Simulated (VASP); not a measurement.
OSZICAR of a VASP run on Pt₁₆W₃Se₆:

OSZICAR:
```
...
DAV:   8    -0.157274771543E+03    0.44448E-03   -0.15524E-03  1648   0.164E-01    0.735E-02
DAV:   9    -0.157274774708E+03   -0.31649E-05   -0.30105E-04  1480   0.520E-02    0.399E-02
DAV:  10    -0.157274776960E+03   -0.22516E-05   -0.10761E-04  1304   0.438E-02    0.359E-02
DAV:  11    -0.157274767540E+03    0.94199E-05   -0.65892E-05  1272   0.313E-02
  20 F= -.17129829E+03 E0= -.17129506E+03  d E =-.353390E-01
       N       E                     dE             d eps       ncg     rms          rms(c)
DAV:   1    -0.157106367167E+03    0.16841E+00   -0.82826E+01  1280   0.209E+01    0.239E+00
DAV:   2    -0.157265768850E+03   -0.15940E+00   -0.16682E+00  1448   0.352E+00    0.204E+00
DAV:   3    -0.158019014597E+03   -0.75325E+00   -0.29038E+00  2184   0.600E+00    0.911E+00
DAV:   4    -0.157318951976E+03    0.70006E+00   -0.31398E+00  2224   0.677E+00    0.325E+00
DAV:   5    -0.157264772508E+03    0.54179E-01   -0.27037E-01  1544   0.156E+00    0.179E+00
DAV:   6    -0.157246484196E+03    0.18288E-01   -0.12003E-01  1728   0.133E+00    0.955E-01
DAV:   7    -0.157244979355E+03    0.15048E-02   -0.23755E-02  1464   0.535E-01    0.791E-01
DAV:   8    -0.157239579965E+03    0.53994E-02   -0.16779E-02  1704   0.465E-01    0.274E-01
DAV:   9    -0.157239608667E+03   -0.28702E-04   -0.26017E-03  1504   0.159E-01    0.196E-01
DAV:  10    -0.157239560986E+03    0.47682E-04   -0.13684E-03  1536   0.130E-01    0.116E-01
DAV:  11    -0.157239556659E+03    0.43271E-05   -0.67912E-04  1624   0.125E-01    0.112E-01
DAV:  12    -0.157239472990E+03    0.83669E-04   -0.47230E-04  1528   0.776E-02    0.464E-02
DAV:  13    -0.157239463001E+03    0.99886E-05   -0.52616E-05  1088   0.274E-02
  21 F= -.17132394E+03 E0= -.17132045E+03  d E =-.609929E-01
       N       E                     dE             d eps       ncg     rms          rms(c)
DAV:   1    -0.157247280897E+03   -0.78079E-02   -0.27629E+00  1280   0.381E+00    0.433E-01
DAV:   2    -0.157252285097E+03   -0.50042E-02   -0.55279E-02  1424   0.635E-01    0.291E-01
DAV:   3    -0.157253651216E+03   -0.13661E-02   -0.10683E-02  1576   0.375E-01    0.465E-01
DAV:   4    -0.157259739073E+03   -0.60879E-02   -0.48145E-02  1912   0.739E-01    0.990E-01
DAV:   5    -0.157252380573E+03    0.73585E-02   -0.16338E-02  1848   0.424E-01    0.297E-01
DAV:   6    -0.157251869964E+03    0.51061E-03   -0.31062E-03  1880   0.222E-01    0.130E-01
DAV:   7    -0.157251855919E+03    0.14044E-04   -0.83240E-04  1488   0.100E-01    0.109E-01
DAV:   8    -0.157251774184E+03    0.81736E-04   -0.24520E-04  1560   0.563E-02    0.497E-02
DAV:   9    -0.157251765738E+03    0.84458E-05   -0.58661E-05   992   0.232E-02
  22 F= -.17132502E+03 E0= -.17132153E+03  d E =-.620653E-01
       N       E                     dE             d eps       ncg     rms          rms(c)
DAV:   1    -0.157254431695E+03   -0.26575E-02   -0.29276E+00  1280   0.385E+00    0.345E-01
DAV:   2    -0.157265148436E+03   -0.10717E-01   -0.70961E-02  1520   0.795E-01    0.111E+00
DAV:   3    -0.157258519768E+03    0.66287E-02   -0.35419E-02  1600   0.618E-01    0.343E-01
DAV:   4    -0.157263859292E+03   -0.53395E-02   -0.34666E-02  1752   0.674E-01    0.918E-01
DAV:   5    -0.157258971809E+03    0.48875E-02   -0.82412E-03  1576   0.314E-01    0.499E-01
DAV:   6    -0.157257696422E+03    0.12754E-02   -0.40837E-03  1624   0.228E-01    0.266E-01
DAV:   7    -0.157257453850E+03    0.24257E-03   -0.30873E-03  1672   0.202E-01    0.128E-01
DAV:   8    -0.157257338312E+03    0.11554E-03   -0.81980E-04  1536   0.116E-01    0.467E-02
DAV:   9    -0.157257349412E+03   -0.11100E-04   -0.75284E-05  1424   0.248E-02    0.534E-02
DAV:  10    -0.157257351450E+03   -0.20377E-05   -0.28702E-05   808   0.207E-02
  23 F= -.17133656E+03 E0= -.17133300E+03  d E =-.115480E-01
       N       E                     dE             d eps       ncg     rms          rms(c)
DAV:   1    -0.157254552446E+03    0.27970E-02   -0.13020E+00  1280   0.256E+00    0.233E-01
DAV:   2    -0.157256773887E+03   -0.22214E-02   -0.21889E-02  1496   0.438E-01    0.398E-01
DAV:   3    -0.157258726536E+03   -0.19526E-02   -0.18908E-02  1896   0.428E-01    0.552E-01
DAV:   4    -0.157259100586E+03   -0.37405E-03   -0.37870E-02  1960   0.639E-01    0.650E-01
DAV:   5    -0.157256711001E+03    0.23896E-02   -0.34191E-03  1576   0.188E-01    0.349E-01
DAV:   6    -0.157255905426E+03    0.80558E-03   -0.23895E-03  1664   0.174E-01    0.104E-01
DAV:   7    -0.157255924388E+03   -0.18962E-04   -0.73696E-04  1480   0.913E-02    0.689E-02
DAV:   8    -0.157255895536E+03    0.28851E-04   -0.23950E-04  1560   0.629E-02    0.371E-02
DAV:   9    -0.157255893793E+03    0.17430E-05   -0.34275E-05   856   0.195E-02
  24 F= -.17133909E+03 E0= -.17133536E+03  d E =-.140768E-01
       N       E                     dE             d eps       ncg     rms          rms(c)
DAV:   1    -0.157258252945E+03   -0.23574E-02   -0.12977E+00  1280   0.254E+00    0.288E-01
DAV:   2    -0.157272260374E+03   -0.14007E-01   -0.67262E-02  1536   0.834E-01    0.129E+00
DAV:   3    -0.157260418552E+03    0.11842E-01   -0.36978E-02  1560   0.625E-01    0.320E-01
DAV:   4    -0.157262192506E+03   -0.17740E-02   -0.10256E-02  1512   0.325E-01    0.570E-01
DAV:   5    -0.157260239455E+03    0.19531E-02   -0.37307E-03  1528   0.205E-01    0.247E-01
DAV:   6    -0.157260532574E+03   -0.29312E-03   -0.10962E-03  1536   0.125E-01    0.287E-01
DAV:   7    -0.157260249530E+03    0.28304E-03   -0.13618E-03  1544   0.143E-01    0.181E-01
DAV:   8    -0.157259958119E+03    0.29141E-03   -0.75073E-04  1616   0.117E-01    0.564E-02
DAV:   9    -0.157259971363E+03   -0.13244E-04   -0.12667E-04  1480   0.379E-02    0.478E-02
DAV:  10    -0.157259965895E+03    0.54685E-05   -0.35572E-05   872   0.218E-02
  25 F= -.17134401E+03 E0= -.17134003E+03  d E =-.491270E-02
       N       E                     dE             d eps       ncg     rms          rms(c)
DAV:   1    -0.157259304948E+03    0.66642E-03   -0.10049E+00  1280   0.223E+00    0.259E-01
DAV:   2    -0.157261836599E+03   -0.25317E-02   -0.22903E-02  1472   0.449E-01    0.464E-01
DAV:   3    -0.157265055878E+03   -0.32193E-02   -0.29431E-02  1784   0.540E-01    0.727E-01
DAV:   4    -0.157263606003E+03    0.14499E-02   -0.47097E-02  2032   0.690E-01    0.632E-01
DAV:   5    -0.157261068686E+03    0.25373E-02   -0.41842E-03  1648   0.210E-01    0.271E-01
DAV:   6    -0.157260939571E+03    0.12911E-03   -0.12641E-03  1544   0.123E-01    0.214E-01
DAV:   7    -0.157260740170E+03    0.19940E-03   -0.11208E-03  1496   0.125E-01    0.113E-01
DAV:   8    -0.157260636198E+03    0.10397E-03   -0.40025E-04  1576   0.839E-02    0.260E-02
DAV:   9    -0.157260643589E+03   -0.73919E-05   -0.45826E-05  1160   0.222E-02
  26 F= -.17134543E+03 E0= -.17134119E+03  d E =-.633353E-02
       N       E                     dE             d eps       ncg     rms          rms(c)
DAV:   1    -0.157262538337E+03   -0.19021E-02   -0.86640E-01  1280   0.206E+00    0.174E-01
DAV:   2    -0.157264217081E+03   -0.16787E-02   -0.16618E-02  1512   0.380E-01    0.360E-01
DAV:   3    -0.157264242208E+03   -0.25127E-04   -0.74369E-03  1544   0.258E-01    0.310E-01
DAV:   4    -0.157264414731E+03   -0.17252E-03   -0.10757E-02  1728   0.336E-01    0.348E-01
DAV:   5    -0.157263474851E+03    0.93988E-03   -0.27576E-03  1632   0.172E-01    0.849E-02
DAV:   6    -0.157263494819E+03   -0.19968E-04   -0.47973E-04  1512   0.817E-02    0.825E-02
DAV:   7    -0.157263488328E+03    0.64916E-05   -0.51310E-04  1536   0.864E-02    0.735E-02
DAV:   8    -0.157263449775E+03    0.38553E-04   -0.17209E-04  1360   0.517E-02    0.225E-02
DAV:   9    -0.157263451353E+03   -0.15786E-05   -0.18452E-05   800   0.156E-02
  27 F= -.17134734E+03 E0= -.17134277E+03  d E =-.191344E-02
       N       E                     dE             d eps       ncg     rms          rms(c)
DAV:   1    -0.157264075586E+03   -0.62581E-03   -0.10537E+00  1280   0.227E+00    0.197E-01
DAV:   2    -0.157266176699E+03   -0.21011E-02   -0.20992E-02  1512   0.428E-01    0.411E-01
DAV:   3    -0.157265611168E+03    0.56553E-03   -0.71383E-03  1504   0.250E-01    0.232E-01
DAV:   4    -0.157267237500E+03   -0.16263E-02   -0.13315E-02  1920   0.370E-01    0.505E-01
DAV:   5    -0.157265168378E+03    0.20691E-02   -0.63690E-03  1832   0.257E-01    0.803E-02
DAV:   6    -0.157265191970E+03   -0.23591E-04   -0.51070E-04  1512   0.808E-02    0.705E-02
DAV:   7    -0.157265221251E+03   -0.29281E-04   -0.49219E-04  1528   0.852E-02    0.893E-02
DAV:   8    -0.157265161725E+03    0.59525E-04   -0.23853E-04  1392   0.609E-02    0.276E-02
DAV:   9    -0.157265163662E+03   -0.19366E-05   -0.23029E-05   808   0.174E-02
  28 F= -.17134807E+03 E0= -.17134312E+03  d E =-.264030E-02
       N       E                     dE             d eps       ncg     rms          rms(c)
DAV:   1    -0.157267435540E+03   -0.22738E-02   -0.98155E-01  1280   0.219E+00    0.192E-01
DAV:   2    -0.157269919320E+03   -0.24838E-02   -0.21234E-02  1504   0.441E-01    0.472E-01
DAV:   3    -0.157271097376E+03   -0.11781E-02   -0.18446E-02  1664   0.437E-01    0.547E-01
DAV:   4    -0.157269775139E+03    0.13222E-02   -0.24349E-02  1696   0.493E-01    0.426E-01
DAV:   5    -0.157269029324E+03    0.74581E-03   -0.14716E-03  1488   0.118E-01    0.269E-01
DAV:   6    -0.157268713660E+03    0.31566E-03   -0.96533E-04  1520   0.105E-01    0.173E-01
DAV:   7    -0.157268572712E+03    0.14095E-03   -0.13846E-03  1712   0.143E-01    0.801E-02
DAV:   8    -0.157268532871E+03    0.39841E-04   -0.23770E-04  1520   0.617E-02    0.389E-02
DAV:   9    -0.157268525059E+03    0.78118E-05   -0.48940E-05   944   0.249E-02
  29 F= -.17134938E+03 E0= -.17134396E+03  d E =-.130873E-02
```

### Question
Which electronic solver shows in the log?

### Answer
It is blocked Davidson (ALGO = Normal, or the opening steps of other solvers). The INCAR had ALGO = Normal.

### Question
Can the final energy be trusted as converged?

### Answer
The electronic steps and the forces converged; this run alone doesn't test the cutoff or the k-mesh. It stopped with EDIFF = 1E-5, NELM = 100, NSW = 70 and EDIFFG = -0.03 after 29 ionic steps (PBE GGA with D3 dispersion (Becke-Johnson damping), plane waves, VASP's PBE PAW potentials (set 64)).

The cell is a WSe₂ layer on a four-layer Pt slab, on one in-plane lattice that was held fixed. The Pt is stretched in the plane to fit, so the energy is that of a strained stack.
